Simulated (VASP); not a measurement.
These are HSE06 screened hybrid, VASP's PBE PAW potentials (set 64) (plane waves; VASP 6.6.1) values and carry that method's errors.

VASP input:

**INCAR**
```
SYSTEM = CdZn35O36
PREC = Normal
ENCUT = 400
EDIFF = 1E-5
NELM = 50
ALGO = Normal
LREAL = Auto
LASPH = .TRUE.
ISMEAR = 0
SIGMA = 0.05
GGA = PE
LMAXMIX = 4
LWAVE = .FALSE.
LCHARG = .FALSE.
NELMIN = 4
ISYM = 0
HFSCREEN = 0.2
AEXX = 0.25
LHFCALC = .TRUE.
PRECFOCK = Fast
ISIF = 0
```

**KPOINTS**
```
Automatic mesh
0
Gamma
1 1 1
0 0 0
```

### POSCAR
```
CdZn35O36
1
    4.9323206973    -8.5430314063     0.0000000000
    4.9323206973     8.5430314063     0.0000000000
    0.0000000000     0.0000000000    10.5847754337
Zn O Cd
35 36 1
Direct
  0.2220551345   0.1108061745   0.2508351922
  0.1101025930   0.2201639893   0.0003257854
  0.2221739913   0.1109198558   0.7505743579
  0.1077305893   0.2186525984   0.5007156451
  0.2188141724   0.4427468601   0.2453453966
  0.1100616928   0.5565978110   0.0003275127
  0.2184706205   0.4426590769   0.7550392803
  0.1075342970   0.5556696350   0.5007145169
  0.2221416814   0.7778977208   0.2508186650
  0.1111295200   0.8888803002   0.0012916034
  0.2222447293   0.7779262912   0.7506057951
  0.1111685264   0.8887626444   0.5009046118
  0.5557818054   0.1112177490   0.2507180594
  0.4435352560   0.2203198831   0.0005355830
  0.5560324159   0.1113736446   0.7506579321
  0.4440822653   0.2187964495   0.5008288034
  0.5569951818   0.4428353787   0.2459292303
  0.4446198777   0.5557383726   0.9998618584
  0.5575060888   0.4425814495   0.7548575920
  0.5571407047   0.7807765906   0.2461550739
  0.4435697781   0.8898501966   0.0006828259
  0.5576231772   0.7816718878   0.7548391340
  0.4442779964   0.8918658605   0.5008660771
  0.8887529305   0.1111879578   0.2507221370
  0.7777722286   0.2222131148   0.0009412732
  0.8888164953   0.1114714116   0.7505987977
  0.7777307879   0.2221592609   0.5000525698
  0.8887298270   0.4442613196   0.2506966609
  0.7796753804   0.5564930313   0.0006133430
  0.8887072403   0.4440305075   0.7505499981
  0.7804420696   0.5557065282   0.5008245175
  0.8891886639   0.7779114627   0.2508595661
  0.7797253595   0.8898781152   0.0006186488
  0.8891344091   0.7778456892   0.7506840090
  0.7808325903   0.8914941064   0.5009340899
  0.2219957982   0.1108273466   0.4405322479
  0.1100417389   0.2197729383   0.1889221607
  0.2218828762   0.1102645546   0.9395536954
  0.1112354056   0.2223132080   0.6903854956
  0.2019310070   0.4343427605   0.4331044297
  0.1100690904   0.5569452825   0.1888977849
  0.2204415149   0.4435480039   0.9440492744
  0.1111329552   0.5556507162   0.6904120692
  0.2222083458   0.7777546349   0.4405231807
  0.1111215362   0.8888520774   0.1904067931
  0.2219684270   0.7782613503   0.9395934048
  0.1111413723   0.8888710479   0.6900959089
  0.5563379057   0.1114559570   0.4394399404
  0.4430503984   0.2199377313   0.1891131672
  0.5561571661   0.1113885669   0.9395854604
  0.4444689132   0.2221774193   0.6904815160
  0.5646843146   0.4347574683   0.4336027151
  0.4443178915   0.5555231807   0.1916331239
  0.5564623468   0.4435581256   0.9439155901
  0.4444821419   0.5556546187   0.7092349803
  0.5648978329   0.7965224595   0.4337758009
  0.4432026310   0.8897508371   0.1892349360
  0.5565819250   0.7796860130   0.9438834011
  0.4445452973   0.8890112919   0.6905098497
  0.8880837838   0.1110989637   0.4394582128
  0.7777896791   0.2222346318   0.1898658171
  0.8885534080   0.1113857220   0.9394938894
  0.7778171777   0.2222342483   0.6898077935
  0.8879340194   0.4435173013   0.4394022123
  0.7798997733   0.5569087684   0.1891601544
  0.8885061172   0.4438162659   0.9394801283
  0.7778744587   0.5556466265   0.6905011223
  0.8890890451   0.7778011353   0.4405456439
  0.7799983063   0.8897816094   0.1891869236
  0.8896809099   0.7781513118   0.9396869182
  0.7780199133   0.8890272551   0.6905513143
  0.4430664982   0.5548096447   0.5010988008
```

POTCAR, in this order: Zn O Cd (PBE.64 set). Program: vasp_gam. Read from the step before: WAVECAR.

Output of the run:

File OSZICAR:
```
       N       E                     dE             d eps       ncg     rms          rms(c)
DAV:   1    -0.407780769988E+03   -0.40778E+03   -0.23576E+01   960   0.428E+01    0.102E+01
DAV:   2    -0.407637624424E+03    0.14315E+00   -0.11612E+01   981   0.143E+01    0.364E+00
DAV:   3    -0.407669275694E+03   -0.31651E-01   -0.94246E-01  1011   0.410E+00    0.204E+00
DAV:   4    -0.407672209446E+03   -0.29338E-02   -0.13874E-01   885   0.875E-01    0.116E+00
DAV:   5    -0.407667466099E+03    0.47433E-02   -0.51257E-03  1011   0.327E-01    0.689E-01
DAV:   6    -0.407665567452E+03    0.18986E-02   -0.13127E-03   993   0.141E-01    0.413E-01
DAV:   7    -0.407665055632E+03    0.51182E-03   -0.88766E-04   912   0.708E-02    0.249E-01
DAV:   8    -0.407664887666E+03    0.16797E-03   -0.11023E-04   759   0.364E-02    0.145E-01
DAV:   9    -0.407664828011E+03    0.59655E-04   -0.60790E-05   858   0.224E-02    0.853E-02
DAV:  10    -0.407664807734E+03    0.20277E-04   -0.15632E-05   543   0.162E-02    0.509E-02
DAV:  11    -0.407664799928E+03    0.78054E-05   -0.12465E-05   498   0.118E-02
   1 F= -.40766480E+03 E0= -.40766480E+03  d E =-.760919E-17
```

**OUTCAR**
```
------------------------ aborting loop because EDIFF is reached ----------------------------------------
  volume of cell :      892.02
      direct lattice vectors                 reciprocal lattice vectors
     4.932320697 -8.543031406  0.000000000     0.101372159 -0.058527234  0.000000000
     4.932320697  8.543031406  0.000000000     0.101372159  0.058527234  0.000000000
     0.000000000  0.000000000 10.584775434     0.000000000  0.000000000  0.094475316
  FREE ENERGIE OF THE ION-ELECTRON SYSTEM (eV)
  ---------------------------------------------------
  free  energy   TOTEN  =      -407.6647999283 eV

  energy  without entropy=     -407.6647999283  energy(sigma->0) =     -407.66479993

  exchange ACFDT corr.  =         0.00000000  see jH, gK, PRB 81, 115126
```
(Selected blocks of OUTCAR.)

The supercell is sampled at Γ alone, which is coarse: total energies, pressure and levels can be off, energies of defects by several tenths of an eV.

The cell is a supercell with a defect, built from ZnO (wurtzite): Cd_Zn. The cell's shape comes from a PBE relaxation. The run is not spin-polarised, so no state with unpaired spins was tried.
